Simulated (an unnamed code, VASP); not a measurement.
# Cross-check of W (linear W chain, spacing 2.521 A) between VASP and the unnamed code, part 2 of 2

Aim: how closely do two programs agree when they are given the same cell, functional and k mesh?

VASP 6.6.1 and the unnamed code.

So far: Set-up; VASP: single point, PBE.

### 3. The unnamed code: single point, PBE

Level of this step: the unnamed code beside VASP: Kohn-Sham DFT, plane waves, PBE (unnamed code).

The unnamed code runs on its default PAW (the set named soft_2) files.

The same cell, functional, mesh and smearing now go to the unnamed code, which takes its cutoff from its data sets.

The input, input.yaml:

```yaml
crystal:
  lattice:
    - [12.0, 0.0, 0.0]
    - [0.0, 12.0, 0.0]
    - [0.0, 0.0, 5.042]
  atoms:
    - { symbol: W, position: [0.5, 0.5, 0.0], spin: 1.0 }
    - { symbol: W, position: [0.5, 0.5, 0.5], spin: 1.0 }
hamiltonian:
  xc: pbe
  pseudopotentials: { kind: paw }
magnetization:
  spin_polarized: true
kpoints:
  mp_grid: { grid: [1, 1, 8] }
scf:
  occupations: { method: methfessel_paxton, width: 0.05 }
  n_extra_bands: 7
output:
  forces: true
  eigenvalues: true
```

Command:

```bash
$ dft run input.yaml --threads 2 --pin off --max-ram 4608MiB --backend cpu --events-out ev --progress --plain --runs-dir out
```

Numbers of over 12 decimals in the logs are rounded to 6 here.

What it wrote:

```text
scf.n_extra_bands = 7 over 14 filled bands (N_el = 28.0): the run solves 21 bands
Engine: dft, aarch64-unknown-linux-gnu
Pseudopotentials: kind: paw
Pseudopotential: W, paw, valence charge 14, recommended cutoff 420 eV (normal), W.paw
Functional definition: PBE
  parameter kappa = 0.804
  parameter beta = 0.066725
  exchange = pbe_x(kappa = kappa, mu = beta*pi^2/3)
  correlation = pbe_c(beta = beta)
Crystal: 2 atoms, lattice volume = 726.048 Å³
Basis set: ecut = 420 eV, 14185 PW (Γ), exchange–correlation on 162×162×72 points (8 copies of the dense FFT grid, shifted against one another)
Bands: 21, of which v1, the nominal top of the filled ones, is band 14 counted from 1 (13 counted from 0)
Symmetry: 32 space group operations
Space group: P4/mmm (ITA 123), of the structure as read, at distance tolerance 9.0e-5 Å
Magnetic group: BNS 123.339 (UNI 999), of the structure as read, at distance tolerance 9.0e-5 Å
k-points: 5 of 8
Non-local potential: W, projectors of the file, l = 0: 3, l = 1: 2, l = 2: 2, l = 3: 1
PAW form: soft (Blöchl's): semilocal exchange-correlation on the pseudo side does not see the compensation charge
PAW one-centre angular grid: W, 590 points (default); XC on 64 Gauss nodes
Initial density: superposition of atomic densities (neutral atoms: chi_scale 0, normalization atom)
Starting moments: Σ|m| = 2 μB on 2 of 2 sites
Initial wavefunctions: pseudopotential atomic-orbital guess
Functional: x = pbe(κ = 0.804, μ = 0.219515), c = pbe(β = 0.066725)
SCF iter   1: F=—  HF=-20757.422916 eV  |F-HF|=—  |Δ(HF+E_count)|=         —  Δρ=9.27e-3 (↑6.49e-3 ↓9.27e-3)  dr2=2.03e0  dr2_m=1.16e-1  M=1.003 μB ∫|m|=1.003 μB  β_m=0.30  ethr=3.10e-3  ⟨swp⟩=6.0  Hψ=1020  notcnv=0
Mixer restart at iter 1: flushing history
preconditioner: auto → Resta (q_TF=auto, 1.586 Å⁻¹)  ε∞=3.2  [insulator: Δε(μ)=0.129 eV  Ē_g=3.202 eV  σ=0.050 eV  W_gap=0.50  n_scr=46 (ndim 8)  ℏωp=4.8 eV  f_vac=0.802  D(μ)=5.76/eV (n_scr^D=20)  ε∞_Penn≈3.2  vacuum switching on, ρ_ref=7.4e-4 e/Å³]
spin=Collinear: Resta preconditioning applied to the charge; magnetization (m = ρ↑ − ρ↓) channel mixes plain (no charge-response kernel on spin).
SCF iter   2: F=—  HF=-20757.395311 eV  |F-HF|=—  |Δ(HF+E_count)|=   2.76e-2  Δρ=6.27e-3 (↑4.55e-3 ↓6.27e-3)  dr2=8.90e-1  dr2_m=6.69e-2  M=0.918 μB ∫|m|=0.919 μB  β_m=0.60  ethr=3.10e-3  ⟨swp⟩=1.9  Hψ=307  notcnv=0  defer=11
SCF iter   3: F=—  HF=-20757.408492 eV  |F-HF|=—  |Δ(HF+E_count)|=   1.32e-2  Δρ=2.33e-3 (↑2.33e-3 ↓1.64e-3)  dr2=3.72e-2  dr2_m=1.70e-2  M=0.500 μB ∫|m|=0.508 μB  β_m=0.80  ethr=3.10e-3  ⟨swp⟩=2.8  Hψ=359  notcnv=0  defer=14
SCF iter   4: F=—  HF=-20757.408926 eV  |F-HF|=—  |Δ(HF+E_count)|=   4.35e-4  Δρ=5.31e-4 (↑5.31e-4 ↓4.32e-4)  dr2=1.03e-2  dr2_m=8.07e-5  M=0.500 μB ∫|m|=0.515 μB  β_m=0.76  ethr=1.33e-4  ⟨swp⟩=2.9  Hψ=468  notcnv=0  defer=15
SCF iter   5: F=—  HF=-20757.406059 eV  |F-HF|=—  |Δ(HF+E_count)|=   2.87e-3  Δρ=3.22e-4 (↑3.22e-4 ↓2.39e-4)  dr2=2.25e-3  dr2_m=1.32e-4  M=0.499 μB ∫|m|=0.515 μB  β_m=0.88  ethr=3.69e-5  ⟨swp⟩=1.6  Hψ=230  notcnv=0  defer=15
SCF iter   6: F=—  HF=-20757.405578 eV  |F-HF|=—  |Δ(HF+E_count)|=   4.81e-4  Δρ=9.56e-5 (↑9.56e-5 ↓4.95e-5)  dr2=1.71e-4  dr2_m=1.59e-5  M=0.499 μB ∫|m|=0.514 μB  β_m=0.89  ethr=8.03e-6  ⟨swp⟩=2.4  Hψ=321  notcnv=0  defer=15
SCF iter   7: F=—  HF=-20757.405541 eV  |F-HF|=—  |Δ(HF+E_count)|=   3.69e-5  Δρ=1.15e-5 (↑1.15e-5 ↓9.55e-6)  dr2=2.01e-6  dr2_m=3.85e-7  M=0.499 μB ∫|m|=0.513 μB  β_m=0.89  ethr=6.11e-7  ⟨swp⟩=2.3  Hψ=316  notcnv=0  defer=15
SCF iter   8: F=—  HF=-20757.405477 eV  |F-HF|=—  |Δ(HF+E_count)|=         —  Δρ=1.28e-5 (↑1.28e-5 ↓1.26e-5)  dr2=5.63e-8  dr2_m=1.06e-6  M=0.503 μB ∫|m|=0.517 μB  β_m=0.89  ethr=7.18e-9  ⟨swp⟩=2.1  Hψ=342  notcnv=0  defer=15
Mixer restart at iter 8: flushing history
iteration 8: the input's own smearing fills from here on; a Gaussian of 0.05 eV has filled iterations ahead of it
[...]
SCF 1 converged in 11 iterations: F = -20757.405478 eV  dr2 = 5.58e-10
  greatest PAW one-centre occupation: 1.000 electrons in one spin orbital (limit 2), on the W atom at site 1 (counted from 0), in its partial waves of l = 0
Initial density: read from a saved state, or passed on in memory by an earlier SCF of this step, an earlier step, the calling program or the single point that the run made first
Starting moments: Σ|m| = 2 μB on 2 of 2 sites; this step starts from the density that it was given
Initial wavefunctions: those read from a saved state, or passed on in memory by an earlier step or the calling program
[...]
preconditioner: auto → Resta (q_TF=auto, 1.586 Å⁻¹)  ε∞=3.6  [insulator: Δε(μ)=0.225 eV  Ē_g=2.975 eV  σ=0.100 eV  W_gap=0.51  n_scr=46 (ndim 8)  ℏωp=4.8 eV  f_vac=0.808  D(μ)=5.42/eV (n_scr^D=12)  ε∞_Penn≈3.6  vacuum switching on, ρ_ref=6.4e-4 e/Å³]
spin=Collinear: Resta preconditioning applied to the charge; magnetization (m = ρ↑ − ρ↓) channel mixes plain (no charge-response kernel on spin).
[...]
SCF 2 converged in 15 iterations: F = -20757.478066 eV  dr2 = 4.59e-7
  greatest PAW one-centre occupation: 0.999 electrons in one spin orbital (limit 2), on the W atom at site 1 (counted from 0), in its partial waves of l = 0
[...]
SCF iter   4: F=—  HF=-20758.172678 eV  |F-HF|=—  |Δ(HF+E_count)|=   2.24e-3  S|Δr|=    0.00e0  Δρ=2.13e-4 (↑2.13e-4 ↓1.99e-4)  dr2=1.63e-3  dr2_m=1.50e-4  M=-0.026 μB ∫|m|=6.177 μB  β_m=0.40  ethr=4.49e-5  ⟨swp⟩=1.0  Hψ=210  notcnv=0
SCF iter   5: F=—  HF=-20758.172800 eV  |F-HF|=—  |Δ(HF+E_count)|=   1.22e-4  S|Δr|=    0.00e0  Δρ=3.53e-4 (↑3.47e-4 ↓3.53e-4)  dr2=1.43e-3  dr2_m=4.32e-4  M=-0.004 μB ∫|m|=6.180 μB  β_m=0.63  ethr=5.83e-6  ⟨swp⟩=1.1  Hψ=217  notcnv=0
SCF iter   6: F=—  HF=-20758.172928 eV  |F-HF|=—  |Δ(HF+E_count)|=   1.28e-4  S|Δr|=    0.00e0  Δρ=2.77e-4 (↑2.74e-4 ↓2.77e-4)  dr2=1.24e-3  dr2_m=1.93e-4  M=-0.005 μB ∫|m|=6.176 μB  β_m=0.52  ethr=5.09e-6  ⟨swp⟩=2.0  Hψ=320  notcnv=0
SCF iter   7: F=—  HF=-20758.172782 eV  |F-HF|=—  |Δ(HF+E_count)|=   1.46e-4  S|Δr|=    0.00e0  Δρ=1.22e-4 (↑1.22e-4 ↓1.22e-4)  dr2=2.51e-4  dr2_m=3.65e-5  M=-0.002 μB ∫|m|=6.178 μB  β_m=0.76  ethr=4.43e-6  ⟨swp⟩=1.0  Hψ=226  notcnv=0
SCF iter   8: F=—  HF=-20758.172740 eV  |F-HF|=—  |Δ(HF+E_count)|=   4.20e-5  S|Δr|=    0.00e0  Δρ=3.92e-5 (↑3.89e-5 ↓3.92e-5)  dr2=2.66e-5  dr2_m=3.68e-6  M=-0.001 μB ∫|m|=6.179 μB  β_m=0.88  ethr=8.97e-7  ⟨swp⟩=1.0  Hψ=214  notcnv=0
SCF iter   9: F=—  HF=-20758.172896 eV  |F-HF|=—  |Δ(HF+E_count)|=   1.56e-4  S|Δr|=    0.00e0  Δρ=7.60e-6 (↑7.11e-6 ↓7.60e-6)  dr2=9.44e-7  dr2_m=1.41e-7  M=-0.000 μB ∫|m|=6.179 μB  β_m=0.94  ethr=9.49e-8  ⟨swp⟩=1.0  Hψ=212  notcnv=0
SCF iter  10: F=-20758.172896 eV  HF=-20758.172896 eV  |F-HF|=2.21e-8  |Δ(HF+E_count)|=   1.18e-8  S|Δr|=    0.00e0  Δρ=1.15e-6 (↑8.68e-7 ↓1.15e-6)  dr2=2.83e-8  dr2_m=3.74e-9  M=-0.000 μB ∫|m|=6.179 μB  ethr=3.57e-10  ⟨swp⟩=4.6  Hψ=851  notcnv=0
SCF 4 converged in 10 iterations: F = -20758.172896 eV  dr2 = 2.83e-8
iter 1 solved again at ethr=1.59e-7 eV; its pass at ethr=3.10e-3 eV (dr2=4.44e-5 eV) is discarded
SCF iter   1: F=—  HF=-20758.234281 eV  |F-HF|=—  |Δ(HF+E_count)|=         —  Δρ=3.25e-7 (↑3.25e-7 ↓1.70e-7)  dr2=2.92e-9  dr2_m=1.06e-10  M=0.000 μB ∫|m|=6.132 μB  β_m=0.30  ethr=1.59e-7  ⟨swp⟩=4.0  Hψ=1764  notcnv=0
eigensolver tolerance schedule: the retry pair's looser diagonalisation over-reported the residual by 15238.70 of it (diagonalisation noise at 3.55 of the residual, at the tolerance the schedule requests for it); recorded, not acted on — ethr = c·dr2/N_el stays at c = 1.0e-1
preconditioner: auto → Resta (q_TF=auto, 1.586 Å⁻¹)  ε∞=2.8  [insulator: Δε(μ)=0.478 eV  Ē_g=3.561 eV  σ=0.100 eV  W_gap=0.69  n_scr=46 (ndim 8)  ℏωp=4.8 eV  f_vac=0.814  D(μ)=2.42/eV (n_scr^D=8)  ε∞_Penn≈2.8  vacuum switching on, ρ_ref=9.2e-4 e/Å³]
spin=Collinear: Resta preconditioning applied to the charge; magnetization (m = ρ↑ − ρ↓) channel mixes plain (no charge-response kernel on spin).
SCF iter   2: F=-20758.234281 eV  HF=-20758.234281 eV  |F-HF|=3.21e-9  |Δ(HF+E_count)|=   8.22e-9  Δρ=2.45e-7 (↑2.45e-7 ↓2.42e-7)  dr2=3.48e-9  dr2_m=8.92e-11  M=-0.000 μB ∫|m|=6.132 μB  ethr=1.04e-11  ⟨swp⟩=4.2  Hψ=561  notcnv=0
SCF 5 converged in 2 iterations: F = -20758.234281 eV  dr2 = 3.48e-9
  greatest PAW one-centre occupation: 1.000 electrons in one spin orbital (limit 2), on the W atom at site 0 (counted from 0), in its partial waves of l = 0
the search or the solves at the SCF's close seem to have found levels that the self-consistency loop had missed (the run counts 2). By its estimate they hold under 1e-12 electrons; where the run keeps them, the occupations were computed again with them
WARN: the starting moments were not kept: 1 of 2 ended reversed and 1 kept their direction, counting a site from 0.1 of the cell's largest site moment. The largest reversed, site 0 (counted from 0, in the order of the report's site_moments_mub), started with +1.0 μB and closes at -1.9e0 μB in its sphere. The net magnetisation is 3.2e-5 μB in size, at most 0.1 of the 2 μB that the starting moments add up to as vectors [...]
this state was not tested for a lower state beside it, because cold or Methfessel-Paxton smearing, or corrected tetrahedra, fill the levels in a way that the test cannot read (fill_not_monotonic; see scf.lower_state_search)
SCF converged after 10 iterations
Magnetization: -0.0000 μB (14.0000 up, 14.0000 down)
Absolute magnetization: 6.1794 μB (∫|ρ↑−ρ↓|, with the PAW one-centre terms)
Spin contamination: 2.6115 ħ² per cell (⟨S²⟩ above its minimum at these occupations)
Per-site moments (μB) at R_I (Å): [(-1.857632, 1.0399125), (1.857614, 1.0399125)]
Free energy (F): -20758.172896 eV
Harris-Foulkes:  -20758.172896 eV  (|F-HF|=2.21e-8)
Internal energy: -20758.174444 eV  (E = F + TS)
E sigma→0 (E₀):  -20758.173283 eV
Entropy (-TS):   0.001548 eV (0.774 meV/atom)
Fermi energy:    -3.458702 eV
Step filling:    the computed levels leave a gap of 0.0547 eV = 1.1 smearing widths at the electron count; against every level under it full and every level over it empty, smearing changes F+E_penalty+E_count by +1.614 meV and its σ→0 estimate by +1.227 meV
--- Per-component energies (eV) ---
  E_band       = -849.254625
  E_kinetic    = 892.180306
  E_local      = -7586.113027  (includes V_loc(G=0)·N_el)
  E_nonlocal   = 13.708444
  E_hartree    = 3274.174090
  E_xc         = -523.818139
  E_vxc        = -464.268614  (∫ρ·V_xc dr)
  E_paw        = -17127.861638  (= ΣΔE_a)
  E_vpaw       = -253.106997  (= ΣTr[D̂ρ^β])
  E_aug_tail   = -0.000126  (compensation charges beyond the density's cutoff)
  E_ewald      = 299.555645
  E_smearing   = 0.001548  (= −TS)
  E_closure    = 0.000000  (closes the sum)
  Σ components = -20758.172896   (vs F -20758.172896, Δ=0.00e0)
--- Forces (eV/Å), atoms counted from 1 ---
  atom   1  W      0.00000000     0.00000000     0.00000000
  atom   2  W      0.00000000     0.00000000     0.00000000
  max |Σ_I F_I| component: 2.02e-28 eV/Å
--- Band table (eV; the first three rows and the last of 10) ---
  k-point 0 ↑: bands = [... 10 lower, -5.2986, -4.7711, -3.6843, -3.6842, -1.3093, -1.3093, -1.1469, -0.8311, ... 3 higher]
  k-point 1 ↑: bands = [... 10 lower, -5.1801, -4.7002, -3.6580, -3.6579, -1.4207, -1.4207, -1.4118, -0.8847, ... 3 higher]
  k-point 2 ↑: bands = [... 10 lower, -4.8374, -4.4965, -3.5909, -3.5908, -2.0202, -1.8211, -1.8211, -1.0169, ... 3 higher]
  k-point 4 ↓: bands = [... 10 lower, -3.9469, -3.8950, -3.4848, -3.4848, -3.4301, -2.9175, -2.9175, -1.9091, ... 3 higher]
```

It took 81 s on 2 threads of Arm Neoverse V1, shared host; peak memory 0.84 GiB; 2.6 min of CPU time.

In the SCF lines HF is the Harris–Foulkes energy and dr2 the Hartree energy of the density residual, in eV; the loop may stop once dr2 is under the threshold and the program's other checks hold. Hψ counts applications of the Hamiltonian.

### 4. Side by side

Known differences besides the PAW data sets themselves: the data sets hold 28 valence electrons in the unnamed code (default PAW (the set named soft_2) files) and 12 in VASP; the cutoff is 420 eV in the unnamed code and 350 eV in VASP (PREC = Normal); site moments are counted in spheres of each program's own size. Total energies have different zeros and are not compared.

Both answers:

```csv
quantity,unnamed code,VASP,difference
total moment (μB),0.00,1.52,-1.52
moment on W1 (μB),-1.86,0.63,-2.49
moment on W2 (μB),1.86,0.63,+1.23
```

On this mesh VASP finds no gap and the other program does. By their total or site moments the two runs ended in different magnetic states: unnamed code, which by default looks for lower states, left the typed order, and VASP kept to its start; the other differences may follow from that, so they don't measure the programs' precision.

### 5. What moves the difference

The difference is large enough to ask for its cause, so further runs change the set-up of one program at a time, as the table lists.

```csv
run,difference in moment on W1 (μB)
as above,-2.5
"a start from the moments at which VASP ended, with the unnamed code's search for lower states switched off",-0.47
```

### 6. Summary of results

```json
{
  "difference in moment on W1 (single point, PBE)": "-2.5 μB"
}
```

The difference in moment on W1 is -2.5 μB (single point, PBE). The runs ended with unlike moments, so this pair says little about numerical agreement. For single point, PBE: with a start from the moments at which VASP ended, with the unnamed code's search for lower states switched off the difference in moment on W1 shrinks in size, from -2.5 to -0.47 μB. In the unnamed code the state reached from VASP's moments (total 0.50 μB) lies 384 meV/atom above the first one. How closely two codes agree says nothing of how well the functional describes the real material.

[Lines on the potential files, build, host, timing and source positions are cut from VASP's logs without a mark.]

[Logs are printed without paths, hosts, clocks, repeated set-up lines and the standing remarks that a program may print on its own settings, such as how far it seeks lower states.]

[Hosts, paths, dates, database ids (printed as entryN), source tags and the programs' standing remarks are cut or masked in the printed files.]
